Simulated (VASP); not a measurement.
Here is the system:

```
Ir2Lu
1.0
    0.00000     3.68894     3.68894
    3.68894     0.00000     3.68894
    3.68894     3.68894     0.00000
Lu Ir
2 4
Direct
  0.75000   0.75000   0.75000
  0.50000   0.50000   0.50000
  0.12500   0.62500   0.12500
  0.12500   0.12500   0.12500
  0.62500   0.12500   0.12500
  0.12500   0.12500   0.62500
```

The numbers are results of PBEsol GGA, VASP's PBE PAW potentials (set 64) (plane waves; VASP), not measurements. Numerical set-up: 300 eV cut-off, 6×6×6 Γ-centred mesh, Fermi-Dirac smearing of 0.14 eV, potentials Lu_3 Ir.

At this cut-off the stress carries a Pulay error, which pulls relaxed volumes low.

### Question
The ions, cell shape and volume are relaxed. Predict the relaxed structure.

### Answer

```
Ir2Lu
1.0
    0.00000     3.71103     3.71103
    3.71103     0.00000     3.71103
    3.71103     3.71103     0.00000
Lu Ir
2 4
Direct
  0.75000   0.75000   0.75000
  0.50000   0.50000   0.50000
  0.12500   0.62500   0.12500
  0.12500   0.12500   0.12500
  0.62500   0.12500   0.12500
  0.12500   0.12500   0.62500
```
Space group Fd-3m (227), at a tolerance of 0.03 Å.

### Question
How do energy and volume change from the first to the last step?

### Answer
The energy (σ→0) changes by -3.4 meV/atom and the volume by +1.8 %, in 3 ionic steps.

The structure comes from a computed database's LuIr2 entry (Fd-3m); how it stands against other phases isn't given here. This run relaxes it. Symmetry was kept, so distortions that lower it aren't found. The run is one of a series of settings (EDIFFG = -0.01, IBRION = 2, ISIF = 3, NSW = 50 against the base run), some of them coarse on purpose.
